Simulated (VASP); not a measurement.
VASP runs on GeO₂ (space group P4_2/mnm) share one base input (PBE GGA, plane waves, VASP's PBE PAW potentials (set 64)) and change the settings named in each case.

KPOINTS:
```
Automatic mesh
0
Gamma
4 4 6
0 0 0
```

INCAR:
```
# general
SYSTEM  = GeO2
PREC    = Accurate
ENCUT   = 400   # plane-wave cut-off (eV)
LREAL   = .FALSE.   # projection in real space or not
LASPH   = .TRUE.   # aspherical one-centre terms

# electronic loop
EDIFF   = 1E-6
NELM    = 100   # most electronic steps
ALGO    = Normal   # blocked Davidson
LMAXMIX = 4   # l cut-off of mixed one-centre charges

# smearing
ISMEAR  = -1
SIGMA   = 0.05   # width (eV)

# functional
GGA     = PE   # PBE

# ions
ISIF    = 2   # forces and stress, cell fixed

# output
LWAVE   = .FALSE.
LCHARG  = .FALSE.
```

File POSCAR:
```
GeO2
1
    4.3303490000     0.0000000000     0.0000000000
    0.0000000000     4.3303490000     0.0000000000
    0.0000000000     0.0000000000     2.8230070000
Ge O
2 4
Direct
  0.5000000000   0.5000000000   0.5000000000
  0.0000000000   0.0000000000   0.0000000000
  0.6942300000   0.6942300000   0.0000000000
  0.3057700000   0.3057700000   0.0000000000
  0.8057700000   0.1942300000   0.5000000000
  0.1942300000   0.8057700000   0.5000000000
```

POTCAR, in this order: Ge_d O (PBE.64 set). Program: vasp_std.

```csv
change,E(σ→0) (eV/atom),pressure (GPa),largest force (eV/Å),gap on the mesh (eV)
base run,-6.3540,19.93,0.343,2.57
"GGA removed, POTCAR Ge_d O (LDA.64 set)",-7.3083,5.69,0.234,2.50
"GGA_COMPAT = .FALSE., LNONCOLLINEAR = .TRUE., LSORBIT = .TRUE., MAGMOM = 0.0 0.0 0.0 0.0 0.0 0.0 0.0 0.0 0.0 0.0 0.0 0.0 0.0 0.0 0.0 0.0 0.0 0.0, program vasp_ncl",-6.3562,…,0.343,2.57
KPOINTS 2×2×2 Γ-centred mesh,-6.2142,20.23,0.455,2.52
```

### Question
Fill in the missing entries.

### Answer

- GGA_COMPAT = .FALSE., LNONCOLLINEAR = .TRUE., LSORBIT = .TRUE., MAGMOM = 0.0 0.0 0.0 0.0 0.0 0.0 0.0 0.0 0.0 0.0 0.0 0.0 0.0 0.0 0.0 0.0 0.0 0.0, program vasp_ncl, pressure (GPa): 19.86

Energies of different potentials or functionals have different zeros.  At 400 eV the pressure can carry a Pulay error.

Left out are runs that ran out of time, are held back, or changed the cell or the kind of run, fixed moments of cells without a moment, rows past the twelfth, gaps on odd meshes, pressures of charged cells and columns that move by less than the noise.

The structure comes from a computed database's GeO2 entry; how it stands against other phases isn't given here. The cell was not relaxed at this level, forces remain on its atoms, its lattice was scaled by up to 2.5 %.
